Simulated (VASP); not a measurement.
# YSb (Pm-3m) in VASP: single point with PBEsol

Aim: the single point of YSb with PBEsol.

Everything below comes from runs of VASP 6.6.1. Logs are shortened: lines on timing, memory, paths and dates and some standing lists are left out, and cuts for length are marked.

**1. The cell of the first run**

Symmetry: Pm-3m, No. 221, cubic system. Conventional cell: a = 3.706 Å, b = 3.706 Å, c = 3.706 Å, α = 90.00°, β = 90.00°, γ = 90.00°. Y (site symmetry m-3m) has 8 Sb at 3.21 Å and 6 Y at 3.71 Å within 4.2 Å. Within 4.2 Å of Sb (site symmetry m-3m) lie 8 Y at 3.21 Å and 6 Sb at 3.71 Å.

**2. Single point, PBEsol**

INCAR reads:

```
ALGO     = Normal         # electronic algorithm
EDIFF    = 1E-6           # SCF threshold, eV
ENCUT    = 500            # plane-wave cutoff, eV
GGA      = PS             # functional
GGA_COMPAT= F            
ISIF     = 2              # what is computed and relaxed
ISMEAR   = 0              # smearing method
LASPH    = T              # aspherical terms in the spheres
LCHARG   = F              # write CHGCAR
LREAL    = F              # projectors in reciprocal space
LWAVE    = F              # write WAVECAR
NBANDS   = 15             # bands
NELM     = 120            # most SCF steps
PREC     = Accurate       # precision mode
SIGMA    = 0.05           # smearing width, eV
```

KPOINTS reads:

```
k-points
0
Gamma
  10 10 10
```

POSCAR reads:

```
YSb
1.0
    3.7056648305      0.0000000000      0.0000000000
    0.0000000000      3.7056648305      0.0000000000
    0.0000000000      0.0000000000      3.7056648305
Y Sb
1 1
Direct
    0.0000000000      0.0000000000      0.0000000000
    0.5000000000      0.5000000000      0.5000000000
```

Potentials or basis: VASP PAW PBE potentials, release 64 (Y_sv, Sb).

Launch:

```console
$ cat potpaw_PBE.64/Y_sv/POTCAR potpaw_PBE.64/Sb/POTCAR > POTCAR
$ mpirun -np 1 vasp_std > vasp.out
```

OUTCAR:

```text
EDIFF = 1E-6
   ENCUT = 500
   GGA = PS
   ISIF = 2
   ISMEAR = 0
   LASPH = T
   LREAL = F
   NELM = 120
   PREC = Accurate

 ion  position               nearest neighbor table
   1  0.000  0.000  0.000-   2 3.21   2 3.21   2 3.21   2 3.21   2 3.21   2 3.21   2 3.21   2 3.21

   2  0.500  0.500  0.500-   1 3.21   1 3.21   1 3.21   1 3.21   1 3.21   1 3.21   1 3.21   1 3.21

  LATTYP: Found a simple cubic cell.
 ALAT       =     3.7056648305

  Lattice vectors:

 A1 = (   3.7056648305,   0.0000000000,   0.0000000000)
 A2 = (   0.0000000000,   3.7056648305,   0.0000000000)
 A3 = (   0.0000000000,   0.0000000000,   3.7056648305)

Analysis of symmetry for initial positions (statically):
=====================================================================
 Subroutine PRICEL returns:
 Original cell was already a primitive cell.

 Routine SETGRP: Setting up the symmetry group for a
 simple cubic supercell.

 Subroutine GETGRP returns: Found 48 space group operations
 (whereof 48 operations were pure point group operations)
 out of a pool of 48 trial point group operations.

The static configuration has the point symmetry O_h .

Analysis of symmetry for dynamics (positions and initial velocities):
=====================================================================
 Subroutine PRICEL returns:
 Original cell was already a primitive cell.

 Routine SETGRP: Setting up the symmetry group for a
 simple cubic supercell.

 Subroutine GETGRP returns: Found 48 space group operations
 (whereof 48 operations were pure point group operations)
 out of a pool of 48 trial point group operations.

The dynamic configuration has the point symmetry O_h .

 Subroutine INISYM returns: Found 48 space group operations
 (whereof 48 operations are pure point group operations),
 and found     1 'primitive' translations

----------------------------------------------------------------------------------------

                                     Primitive cell

  volume of cell :      50.8860

  direct lattice vectors                    reciprocal lattice vectors
     3.705664830  0.000000000  0.000000000     0.269857110  0.000000000  0.000000000
     0.000000000  3.705664830  0.000000000     0.000000000  0.269857110  0.000000000
     0.000000000  0.000000000  3.705664830     0.000000000  0.000000000  0.269857110

  length of vectors
     3.705664830  3.705664830  3.705664830     0.269857110  0.269857110  0.269857110

  position of ions in fractional coordinates (direct lattice)
     0.000000000  0.000000000  0.000000000
     0.500000000  0.500000000  0.500000000

  ion indices of the primitive-cell ions
   primitive index   ion index
                 1           1
                 2           2

----------------------------------------------------------------------------------------

 KPOINTS: k-points

Automatic generation of k-mesh.
 Grid dimensions read from file:
 generate k-points for:   10   10   10

 Generating k-lattice:

  Cartesian coordinates                     Fractional coordinates (reciprocal lattice)
     0.026985711  0.000000000  0.000000000     0.100000000  0.000000000  0.000000000
     0.000000000  0.026985711  0.000000000     0.000000000  0.100000000  0.000000000
     0.000000000  0.000000000  0.026985711     0.000000000  0.000000000  0.100000000

  Length of vectors
     0.026985711  0.026985711  0.026985711

  Shift w.r.t. Gamma in fractional coordinates (k-lattice)
     0.000000000  0.000000000  0.000000000

 Subroutine IBZKPT returns following result:
 ===========================================

 Found     56 irreducible k-points:

 Following reciprocal coordinates:
            Coordinates               Weight
  0.000000  0.000000  0.000000      1.000000
  0.100000  0.000000  0.000000      6.000000
  0.200000  0.000000  0.000000      6.000000
  0.300000  0.000000  0.000000      6.000000
  0.400000  0.000000  0.000000      6.000000
  0.500000  0.000000  0.000000      3.000000
[... 16 lines left out ...]
  0.200000  0.100000  0.100000     24.000000
  0.300000  0.100000  0.100000     24.000000
 [... further k-points ...]
   k-points           NKPTS =     56   k-points in BZ     NKDIM =     56   number of bands    NBANDS=     15
   number of dos      NEDOS =    301   number of ions     NIONS =      2
   total plane-waves  NPLWV =  21952
   dimension x,y,z NGX =    28 NGY =   28 NGZ =   28
   dimension x,y,z NGXF=    56 NGYF=   56 NGZF=   56
   ions per type =               1   1
   NGX,Y,Z   is equivalent  to a cutoff of  12.56, 12.56, 12.56 a.u.
   NGXF,Y,Z  is equivalent  to a cutoff of  25.12, 25.12, 25.12 a.u.
 SYSTEM =  unknown system
   PREC   = accura    normal or accurate (medium, high low for compatibility)
   ISTART =      0    job   : 0-new  1-cont  2-samecut
   ICHARG =      2    charge: 1-file 2-atom 10-const
   ISPIN  =      1    spin polarized calculation?
   LNONCOLLINEAR =      F non collinear calculations
   LSORBIT =      F    spin-orbit coupling
   LASPH  =      T    aspherical Exc in radial PAW
   ENCUT  =  500.0 eV  36.75 Ry    6.06 a.u.   6.76  6.76  6.76*2*pi/ulx,y,z
   NELM   =    120;   NELMIN=  2; NELMDL= -5     # of ELM steps
   EDIFF  = 0.1E-05   stopping-criterion for ELM
   LREAL  =      F    real-space projection
   EDIFFG = 0.1E-04   stopping-criterion for IOM
   NSW    =      0    number of steps for IOM
   IBRION =     -1    ionic relax: 0-MD 1-quasi-New 2-CG
   NFREE  =      0    steps in history (QN), initial steepest desc. (CG)
   ISIF   =      2    stress and relaxation
   ISYM   =      2    0-nonsym 1-usesym 2-fastsym
   POTIM  = 0.5000    time-step for ionic-motion
   TEBEG  =    0.0;   TEEND  =   0.0 temperature during run
   PSTRESS=    0.0 pullay stress
   NELECT =      16.0000    total number of electrons
   NUPDOWN=      -1.0000    fix difference up-down
   EMIN   =  10.00;   EMAX   =-10.00  energy-range for DOS
   EFERMI =   0.00;   METHOD = LEGACY
   ISMEAR =     0;   SIGMA  =   0.05  broadening in eV -4-tet -1-fermi 0-gaus
   EFERMI_NEDOS =   21; number of points for ismear=-14 and -15
   IALGO  =     38    algorithm
   IMIX   =      4    mixing-type and parameters
     AMIX     =   0.40;   BMIX     =  1.00
     AMIX_MAG =   1.60;   BMIX_MAG =  1.00
  volume/ion in A,a.u.               =      25.44       171.70
  Fermi-wavevector in a.u.,A,eV,Ry     =   1.113223  2.103686 16.861219  1.239265
  Thomas-Fermi vector in A             =   2.249805
   LORBIT       =      0    0 simple, 1 ext, 2 COOP (PROOUT), +10 PAW based schemes
   GGA     = PS    functional components
   LHFCALC =     F    Hartree Fock is set to
   AEXX    =    0.0000 exact exchange contribution
   IVDW    =     0    specifies the selected vdW correction
   LEPSILON=     F    determine dielectric tensor
   LRPA    =     F    only Hartree local field effects (RPA)
 non-spin polarized calculation
 Gauss-broadening in eV      SIGMA  =   0.05
  energy-cutoff  :      500.00
  volume of cell :       50.89
 maximum number of plane-waves:      1328
 NGX is ok and might be reduce to    28
   NGX = 13   NGY = 13   NGZ = 13

 number of electron      16.0000004 magnetization

 Free energy of the ion-electron system (eV)
  ---------------------------------------------------
  ext. energy  EPLUGINS =         0.00000000
  ---------------------------------------------------
  free energy    TOTEN  =       -13.11511485 eV

  energy without entropy =      -13.11166999  energy(sigma->0) =      -13.11339242

 E-fermi :   6.7899     XC(G=0): -10.5449

 val. band max:        6.7704026233   @ k =   0.1000   0.1000   0.0000
 cond. band min:       6.8038665718   @ k =   0.4000   0.1000   0.0000
 fundamental gap:      0.0334639485
 Fermi energy:         6.7899133235

 k-point     1 :       0.0000    0.0000    0.0000
  band No.  band energies     occupation
      1     -36.0226      2.00000
      2     -15.9677      2.00000
      3     -15.9677      2.00000
      4     -15.9677      2.00000
      5      -4.1585      2.00000
      6       5.9629      2.00000
      7       5.9629      2.00000
      8       7.2637      0.00000
      9       7.2637      0.00000
     10       7.2637      0.00000
     11      10.1096      0.00000
     12      10.1096      0.00000
     13      10.1096      0.00000
     14      10.6979      0.00000
     15      15.8001      0.00000

 k-point     2 :       0.1000    0.0000    0.0000
  band No.  band energies     occupation
      1     -36.0211      2.00000
      2     -15.9944      2.00000
      3     -15.9649      2.00000
      4     -15.9649      2.00000
      5      -4.0459      2.00000
      6       5.3703      2.00000
      7       6.0226      2.00000
      8       7.1004      0.00000
      9       7.1004      0.00000
     10       7.4095      0.00000
     11      10.1277      0.00000
     12      10.3307      0.00000
     13      10.3307      0.00000
     14      11.3096      0.00000
     15      15.0703      0.00000

 k-point     3 :       0.2000    0.0000    0.0000
  band No.  band energies     occupation
      1     -36.0171      2.00000
      2     -16.0635      2.00000
      3     -15.9578      2.00000
      4     -15.9578      2.00000
      5      -3.7245      2.00000
      6       4.0969      2.00000
      7       6.1902      2.00000
      8       6.7401      1.84077
      9       6.7401      1.84077
     10       8.0042      0.00000
     11      10.1761      0.00000
     12      10.8931      0.00000
     13      10.8931      0.00000
     14      12.3417      0.00000
     15      13.8794      0.00000

 k-point     4 :       0.3000    0.0000    0.0000
  band No.  band energies     occupation
      1     -36.0122      2.00000
      2     -16.1472      2.00000
      3     -15.9489      2.00000
      4     -15.9489      2.00000
      5      -3.2495      2.00000
      6       2.7800      2.00000
      7       6.3753      2.00000
      8       6.3753      2.00000
      9       6.4261      2.00000
     10       9.0046      0.00000
     11      10.2378      0.00000
     12      11.6677      0.00000
     13      11.6677      0.00000
     14      12.8216      0.00000
     15      12.9899      0.00000
[... 307 lines left out ...]
 k-point    22 :       0.1000    0.1000    0.1000
  band No.  band energies     occupation
      1     -36.0181      2.00000
      2     -15.9938      2.00000
      3     -15.9859      2.00000
      4     -15.9859      2.00000
      5      -3.8325      2.00000
      6       5.4079      2.00000
      7       5.4079      2.00000
      8       5.8519      2.00000
      9       7.7507      0.00000
     10       7.7507      0.00000
     11      10.2206      0.00000
     12      10.2206      0.00000
     13      10.4209      0.00000
     14      12.7633      0.00000
     15      15.3008      0.00000

 k-point    23 :       0.2000    0.1000    0.1000
  band No.  band energies     occupation
      1     -36.0141      2.00000
      2     -16.0569      2.00000
      3     -15.9830      2.00000
      4     -15.9784      2.00000
      5      -3.5345      2.00000
      6       4.2291      2.00000
      7       5.4707      2.00000
      8       5.8810      2.00000
      9       7.3390      0.00000
     10       8.4538      0.00000
     11       9.7872      0.00000
     12      10.7749      0.00000
     13      10.9139      0.00000
     14      13.7416      0.00000
     15      14.3483      0.00000

 k-point    24 :       0.3000    0.1000    0.1000
  band No.  band energies     occupation
      1     -36.0092      2.00000
      2     -16.1389      2.00000
      3     -15.9737      2.00000
      4     -15.9691      2.00000
      5      -3.0988      2.00000
      6       2.9593      2.00000
      7       5.5124      2.00000
      8       6.0588      2.00000
      9       7.0386      0.00000
     10       9.2306      0.00000
     11       9.6609      0.00000
     12      11.1138      0.00000
     13      11.7592      0.00000
     14      13.4501      0.00000
     15      14.0023      0.00000

 [... further k-points ...]

------------------------ aborting loop because EDIFF is reached ----------------------------------------

  FORCE on cell =-STRESS in cart. coord.  units (eV):
  Direction    XX          YY          ZZ          XY          YZ          ZX
  --------------------------------------------------------------------------------------
  -------------------------------------------------------------------------------------
  Total        0.8077378      0.8077378      0.8077378     -0.0000000     -0.0000000     -0.0000000
  in kB       25.4321211     25.4321211     25.4321211     -0.0000000     -0.0000000     -0.0000000
  external PRESSURE =      25.4321211 kB  Pullay stress =       0.0000000 kB

 VOLUME and BASIS-vectors are now :
 -----------------------------------------------------------------------------
  energy-cutoff  :      500.00
  volume of cell :       50.89
      direct lattice vectors                 reciprocal lattice vectors
     3.705664830  0.000000000  0.000000000     0.269857110  0.000000000  0.000000000
     0.000000000  3.705664830  0.000000000     0.000000000  0.269857110  0.000000000
     0.000000000  0.000000000  3.705664830     0.000000000  0.000000000  0.269857110

 POSITION                                       TOTAL-FORCE (eV/Angst)
 -----------------------------------------------------------------------------------
      0.00000      0.00000      0.00000         0.000000      0.000000      0.000000
      1.85283      1.85283      1.85283         0.000000      0.000000      0.000000
 -----------------------------------------------------------------------------------
    total drift:                               -0.000000      0.000000     -0.000000

  FREE ENERGIE OF THE ION-ELECTRON SYSTEM (eV)
  ---------------------------------------------------
  free  energy   TOTEN  =       -13.1151148464 eV

  energy  without entropy=      -13.1116699874  energy(sigma->0) =      -13.11339242
```

It took 46 s on 1 thread of Intel Xeon 8481C, shared host; peak memory 0.2 GiB.

Results:

```
Free energy            : -13.1151 eV
Pressure               : 2.5 GPa
Band gap on the k mesh : zero (bands 8 and 9 overlap by 0.84 eV)
```

Caveat: the PAW data sets were made with another functional, which shifts forces and pressure a little; spin-orbit coupling is left out, which moves the levels of the heavy elements.

The gap in the log of VASP goes by the Fermi energy; the results here count the filled bands.